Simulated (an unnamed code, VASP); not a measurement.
# Cross-check of GeCl2 between VASP and the unnamed code, part 2 of 2

One calculation is typed for both programs; each brings its own data sets. How far apart do they land? The cell is generated by rule, not measured, and may not be a known phase. The cell is taken from a series of runs on this material, whose earlier steps may have relaxed, scaled, displaced or heated it; both programs get it as it stands.

VASP 6.6.1 and the unnamed code.

So far. Step 2 (VASP: single point, r2SCAN, pair 1): The run ends at a pressure of 0.02 GPa, with forces up to 0.16 eV/Å. Step 3 (unnamed code: single point, r2SCAN, pair 1): The run ends at a pressure of 0.12 GPa, with forces up to 0.16 eV/Å.

The structure was built from a prototype and need not be the compound's stable phase.

### Step 4. Differences

Known differences besides the potentials themselves: VASP keeps PBE cores, the unnamed code makes them for the functional; the cutoff is 500 eV in the unnamed code and 550 eV in VASP. Total energies have different zeros and are not compared.

The two programs side by side:

```
              quantity  unnamed  VASP  difference
        pressure (GPa)    0.12   0.02       +0.10
gap on the k mesh (eV)   2.205  2.214      -0.009
```

Forces on 7 of the 12 atoms, those with the largest forces and the largest differences (eV/Å; atoms numbered as in POSCAR):

```
atom        unnamed x, y, z           VASP x, y, z
 Ge1   -0.115, 0.115, 0.000   -0.111, 0.111, 0.000
 Ge2   0.115, -0.115, 0.000   0.111, -0.111, 0.000
 Cl6   0.037, -0.011, 0.000   0.037, -0.010, 0.000
 Cl9  -0.014, 0.014, -0.094  -0.012, 0.012, -0.094
Cl10   -0.014, 0.014, 0.094   -0.012, 0.012, 0.094
Cl11   0.014, -0.014, 0.094   0.012, -0.012, 0.094
Cl12  0.014, -0.014, -0.094  0.012, -0.012, -0.094
```

The forces differ by 1.3 meV/Å r.m.s., which is 2.6 % of the r.m.s. force of 0.051 eV/Å (both taken over all components). A gap on the mesh is an upper bound, since the band edges may lie between its points.

### Step 5. VASP: single point, r2SCAN, pair 2

A single point takes one fixed geometry, so differences don't come from the geometry; what else differs is listed under the comparison.

The input, INCAR:

```
SYSTEM = GeCl2
PREC = Accurate
ENCUT = 550
EDIFF = 1E-06
NELM = 120
ISMEAR = 0
SIGMA = 0.02
LREAL = .FALSE.
ALGO = Normal
METAGGA = R2SCAN
LASPH = .TRUE.
NBANDS = 69
LORBIT = 11
LWAVE = .FALSE.
LCHARG = .FALSE.
ISIF = 2
GGA_COMPAT = .FALSE.
EFERMI = MIDGAP
LMIXTAU = .TRUE.
KPAR = 2
```

The input, POSCAR:

```
GeCl2
1.0
    6.3207850091      0.0000000000      0.0000000000
    0.0000000000      6.3207850091      0.0000000000
    0.0000000000      0.0000000000      7.8904741693
Ge Cl
4 8
Direct
    0.9872954348      0.0127045652      0.0000000000
    0.0127045652      0.9872954348      0.5000000000
    0.5000000000      0.5000000000      0.2500000000
    0.5000000000      0.5000000000      0.7500000000
    0.2939666320      0.3033211882      0.0000000000
    0.3033211882      0.2939666320      0.5000000000
    0.6966788118      0.7060333680      0.0000000000
    0.7060333680      0.6966788118      0.5000000000
    0.7986439101      0.2013560899      0.2322570866
    0.7986439101      0.2013560899      0.7677429134
    0.2013560899      0.7986439101      0.2677429134
    0.2013560899      0.7986439101      0.7322570866
```

The input, KPOINTS:

```
Automatic mesh
0
Gamma
4 4 4
0 0 0
```

The projector-augmented-wave data sets are Ge_d and Cl (PBE family, release 64).

Launch:

```sh
> mpirun -np 2 vasp_std
```

Numbers of over 12 decimals in the logs are rounded to 6 here.

Log:

```text
[banner, memory and clock lines left out]
running    2 mpi-ranks, on    1 nodes
[...]
[... a notice as in an earlier step ...]

 LDA part: xc-table for (None), standard interpolation
 POSCAR, INCAR and KPOINTS ok, starting setup
[...]
entering main loop
       N       E                     dE             d eps       ncg     rms          rms(c)
DAV:   1     0.150343939700E+04    0.15034E+04   -0.49899E+04  4004   0.303E+03
DAV:   2     0.231554696281E+03   -0.12719E+04   -0.12073E+04  2986   0.989E+02
DAV:   3    -0.102468079601E+03   -0.33402E+03   -0.31968E+03  3427   0.248E+02
DAV:   4    -0.134437681595E+03   -0.31970E+02   -0.31347E+02  3476   0.899E+01
[...]
DAV:  20    -0.113437524085E+03   -0.46806E-04   -0.62596E-06  2657   0.185E-02    0.977E-03
DAV:  21    -0.113437533101E+03   -0.90156E-05   -0.45637E-06  2644   0.132E-02    0.373E-03
DAV:  22    -0.113437532496E+03    0.60479E-06   -0.61753E-07  1812   0.462E-03
   1 F= -.11343753E+03 E0= -.11343753E+03  d E =0.000000E+00
```

Parts of OUTCAR (step 5):

```text
  Total        0.3916283      0.3916283      0.7790853     -0.1801009      0.0000000      0.0000000
  in kB        1.9903961      1.9903961      3.9595919     -0.9153376      0.0000000      0.0000000
  external PRESSURE =       2.6467947 kB  Pullay stress =       0.0000000 kB

 POSITION                                       TOTAL-FORCE (eV/Angst)
 -----------------------------------------------------------------------------------
      6.24048      0.08030      0.00000        -0.142237      0.142237      0.000000
      0.08030      6.24048      3.94524         0.142237     -0.142237      0.000000
      3.16039      3.16039      1.97262        -0.000000     -0.000000      0.000000
      3.16039      3.16039      5.91786        -0.000000     -0.000000      0.000000
      1.85810      1.91723      0.00000        -0.000732      0.077492      0.000000
      1.91723      1.85810      3.94524         0.077492     -0.000732      0.000000
      4.40356      4.46269      0.00000        -0.077492      0.000732      0.000000
      4.46269      4.40356      3.94524         0.000732     -0.077492      0.000000
      5.04806      1.27273      1.83262        -0.048103      0.048103     -0.094793
      5.04806      1.27273      6.05786        -0.048103      0.048103      0.094793
      1.27273      5.04806      2.11262         0.048103     -0.048103      0.094793
      1.27273      5.04806      5.77786         0.048103     -0.048103     -0.094793
 -----------------------------------------------------------------------------------
    total drift:                               -0.000000     -0.000000     -0.000000

  FREE ENERGIE OF THE ION-ELECTRON SYSTEM (eV)
  ---------------------------------------------------
  free  energy   TOTEN  =      -113.4375324961 eV

  energy  without entropy=     -113.4375324961  energy(sigma->0) =     -113.43753250

[... 2 parts as in an earlier step ...]

[... 1 further part left out ...]
[key lines of the parts left out:]
E-fermi :   2.6171
```

The run ends at a pressure of 0.26 GPa, with forces up to 0.20 eV/Å.

### Step 6. The unnamed code: single point, r2SCAN, pair 2

The same cell, functional, mesh and smearing now go to the unnamed code, which takes its cutoff from its data sets.

The cell is taken from a series of runs on this material, whose earlier steps may have relaxed, scaled, displaced or heated it; both programs get it as it stands.

The input, input.yaml:

```yaml
crystal:
  lattice:
    - [6.3207850091, 0.0, 0.0]
    - [0.0, 6.3207850091, 0.0]
    - [0.0, 0.0, 7.8904741693]
  atoms:
    - { symbol: Ge, position: [-0.0127045652, 0.0127045652, 0.0] }
    - { symbol: Ge, position: [0.0127045652, -0.0127045652, 0.5] }
    - { symbol: Ge, position: [0.5, 0.5, 0.25] }
    - { symbol: Ge, position: [0.5, 0.5, 0.75] }
    - { symbol: Cl, position: [0.293966632, 0.3033211882, 0.0] }
    - { symbol: Cl, position: [0.3033211882, 0.293966632, 0.5] }
    - { symbol: Cl, position: [0.6966788118, 0.706033368, 0.0] }
    - { symbol: Cl, position: [0.706033368, 0.6966788118, 0.5] }
    - { symbol: Cl, position: [0.7986439101, 0.2013560899, 0.2322570866] }
    - { symbol: Cl, position: [0.7986439101, 0.2013560899, 0.7677429134] }
    - { symbol: Cl, position: [0.2013560899, 0.7986439101, 0.2677429134] }
    - { symbol: Cl, position: [0.2013560899, 0.7986439101, 0.7322570866] }
kpoints:
  mp_grid: { grid: [4, 4, 4] }
hamiltonian:
  xc: r2scan
scf:
  occupations: { method: gaussian, width: 0.02 }
output:
  forces: true
  stress: true
  eigenvalues: true
```

Launch:

```sh
> dft run input.yaml --threads 8 --pin off --max-ram 14336MiB --backend cpu --events-out ev --progress --plain --runs-dir out
```

Log:

```text
[...]
Crystal: 12 atoms, lattice volume = 315.243 Å³
Basis set: ecut = 500 eV, 8073 PW (Γ), exchange–correlation on 192×192×240 points (64 copies of the dense FFT grid, shifted against one another)
Bands: 68, of which v1, the nominal top of the filled ones, is band 56 counted from 1 (55 counted from 0)
Symmetry: 8 space group operations
[...]
k-points: 21 of 64
[...]
k-point 0: bands = [... 52 lower, 1.6004, 2.2902, 2.3509, 3.2012, 5.6742, 5.8364, 6.2960, 7.5322, ... 5 higher]
  k-point 1: bands = [... 52 lower, 1.5419, 1.8744, 2.8901, 3.3195, 6.0625, 6.1678, 6.3049, 7.2549, ... 5 higher]
  k-point 2: bands = [... 52 lower, 1.5628, 1.5628, 3.3041, 3.3041, 6.4736, 6.4736, 6.8123, 6.8123, ... 5 higher]
  k-point 20: bands = [... 52 lower, 2.1556, 2.1556, 2.2128, 2.2128, 7.0963, 7.0963, 7.1651, 7.1651, ... 5 higher]
[key lines of the parts left out:]
SCF converged after 7 iterations
Free energy (F): -25889.507726 eV
Fermi energy:    4.421569 eV
P = ⅓ Tr σ = 0.3865 GPa (3.865 kbar)
```

Wall time 13 s (8 threads of Arm Neoverse N1, shared host); peak memory 2.2 GiB.

The run ends at a pressure of 0.39 GPa, with forces up to 0.18 eV/Å.

### Step 7. Comparison

The two programs side by side:

```
              quantity  unnamed  VASP  difference
        pressure (GPa)    0.39   0.26       +0.12
gap on the k mesh (eV)   2.204  2.212      -0.008
```

Forces on 7 of the 12 atoms, those with the largest forces and the largest differences (eV/Å; atoms numbered as in POSCAR):

| atom | unnamed code x, y, z | VASP x, y, z |
| --- | --- | --- |
| Ge1 | -0.131, 0.131, 0.000 | -0.142, 0.142, 0.000 |
| Ge2 | 0.131, -0.131, 0.000 | 0.142, -0.142, 0.000 |
| Cl6 | 0.077, -0.001, 0.000 | 0.077, -0.001, 0.000 |
| Cl9 | -0.049, 0.049, -0.093 | -0.048, 0.048, -0.095 |
| Cl10 | -0.049, 0.049, 0.093 | -0.048, 0.048, 0.095 |
| Cl11 | 0.049, -0.049, 0.093 | 0.048, -0.048, 0.095 |
| Cl12 | 0.049, -0.049, -0.093 | 0.048, -0.048, -0.095 |

The forces differ by 3.9 meV/Å r.m.s., which is 5.9 % of the r.m.s. force of 0.067 eV/Å (both taken over all components). A gap on the mesh is an upper bound, since the band edges may lie between its points.

### Step 8. Summary of results

| Property | Result |
| --- | --- |
| r.m.s. force difference (single point, r2SCAN, pair 1) | 1.3 meV/Å |
| r.m.s. force difference (single point, r2SCAN, pair 2) | 3.9 meV/Å |

The r.m.s. force difference is 3.9 meV/Å (single point, r2SCAN, pair 2), within the 12 meV/Å picked in this series as the mark of a large difference. Such differences can come from data sets, numerical settings and the points named under the comparisons, not from the functional's error against experiment.

[Lines on the potential files, build, host, timing and source positions are cut from VASP's logs without a mark.]

[Logs are printed without paths, hosts, clocks, repeated set-up lines and the standing remarks that a program may print on its own settings, such as how far it seeks lower states.]

[Hosts, paths, dates, database ids (printed as entryN), source tags and the programs' standing remarks are cut or masked in the printed files.]

[VASP runs that did not converge can be left out without a line of their own.]
